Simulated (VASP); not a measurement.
Data:

```
MgSe
1.0
    4.22147     0.00000     0.00000
   -2.11074     3.65590     0.00000
    0.00000     0.00000     6.81672
Mg Se
2 2
Direct
  0.66667   0.33333   0.49831
  0.33333   0.66667   0.99831
  0.66667   0.33333   0.87669
  0.33333   0.66667   0.37669
```

Calculation: G0W0 on PBE orbitals, VASP's PBE PAW potentials (set 64) (plane waves; VASP). Run with PREC = Normal, 500 eV cut-off, 4×4×2 Γ-centred mesh, Gaussian smearing of 0.010 eV, potentials Mg_sv_GW Se_GW.

The mesh is coarse and the basis finite, so the quasiparticle values are not converged.

NBANDS = 176, ENCUTGW = 170 eV, NOMEGA = 64. The PBE levels (eV) that the step starts from are:

```csv
state,KS energy,filling
"k1 (0.00, 0.00, 0.00), band 13",0.44,2
"k1 (0.00, 0.00, 0.00), band 14",0.88,2
"k1 (0.00, 0.00, 0.00), band 15",0.88,2
"k1 (0.00, 0.00, 0.00), band 16",0.94,2
"k1 (0.00, 0.00, 0.00), band 17",3.59,0
"k1 (0.00, 0.00, 0.00), band 18",4.86,0
"k1 (0.00, 0.00, 0.00), band 19",7.74,0
"k1 (0.00, 0.00, 0.00), band 20",7.74,0
"k2 (0.25, 0.00, 0.00), band 13",-0.62,2
"k2 (0.25, 0.00, 0.00), band 14",0.04,2
"k2 (0.25, 0.00, 0.00), band 15",0.66,2
"k2 (0.25, 0.00, 0.00), band 16",0.71,2
"k2 (0.25, 0.00, 0.00), band 17",5.25,0
"k2 (0.25, 0.00, 0.00), band 18",5.75,0
"k2 (0.25, 0.00, 0.00), band 19",7.02,0
"k2 (0.25, 0.00, 0.00), band 20",7.66,0
"k3 (0.50, 0.00, 0.00), band 13",-0.97,2
"k3 (0.50, 0.00, 0.00), band 14",-0.26,2
"k3 (0.50, 0.00, 0.00), band 15",-0.01,2
"k3 (0.50, 0.00, 0.00), band 16",0.51,2
"k3 (0.50, 0.00, 0.00), band 17",5.12,0
"k3 (0.50, 0.00, 0.00), band 18",5.62,0
"k3 (0.50, 0.00, 0.00), band 19",6.10,0
"k3 (0.50, 0.00, 0.00), band 20",7.81,0
```

Q: Give the quasiparticle energies and renormalisation factors Z.

A: 
```csv
state,QP energy (eV),Z
"k1 (0.00, 0.00, 0.00), band 13",-0.60,0.77
"k1 (0.00, 0.00, 0.00), band 14",-0.11,0.77
"k1 (0.00, 0.00, 0.00), band 15",-0.11,0.77
"k1 (0.00, 0.00, 0.00), band 16",-0.04,0.77
"k1 (0.00, 0.00, 0.00), band 17",4.15,0.81
"k1 (0.00, 0.00, 0.00), band 18",5.47,0.80
"k1 (0.00, 0.00, 0.00), band 19",8.40,0.79
"k1 (0.00, 0.00, 0.00), band 20",8.40,0.79
"k2 (0.25, 0.00, 0.00), band 13",-1.71,0.77
"k2 (0.25, 0.00, 0.00), band 14",-1.04,0.77
"k2 (0.25, 0.00, 0.00), band 15",-0.35,0.77
"k2 (0.25, 0.00, 0.00), band 16",-0.31,0.77
"k2 (0.25, 0.00, 0.00), band 17",5.85,0.80
"k2 (0.25, 0.00, 0.00), band 18",6.33,0.80
"k2 (0.25, 0.00, 0.00), band 19",7.52,0.79
"k2 (0.25, 0.00, 0.00), band 20",8.30,0.79
"k3 (0.50, 0.00, 0.00), band 13",-2.15,0.76
"k3 (0.50, 0.00, 0.00), band 14",-1.38,0.76
"k3 (0.50, 0.00, 0.00), band 15",-1.08,0.77
"k3 (0.50, 0.00, 0.00), band 16",-0.52,0.77
"k3 (0.50, 0.00, 0.00), band 17",5.58,0.80
"k3 (0.50, 0.00, 0.00), band 18",6.13,0.80
"k3 (0.50, 0.00, 0.00), band 19",6.63,0.80
"k3 (0.50, 0.00, 0.00), band 20",8.41,0.79
```
On the mesh the gap opens from 2.65 to 4.19 eV.

The structure comes from a computed database's MgSe entry (P6_3mc); how it stands against other phases isn't given here. The cell was not relaxed at this level. The k-mesh is coarse (spacing up to 0.46 per Å, 2π included), so the numbers may not be converged in it.
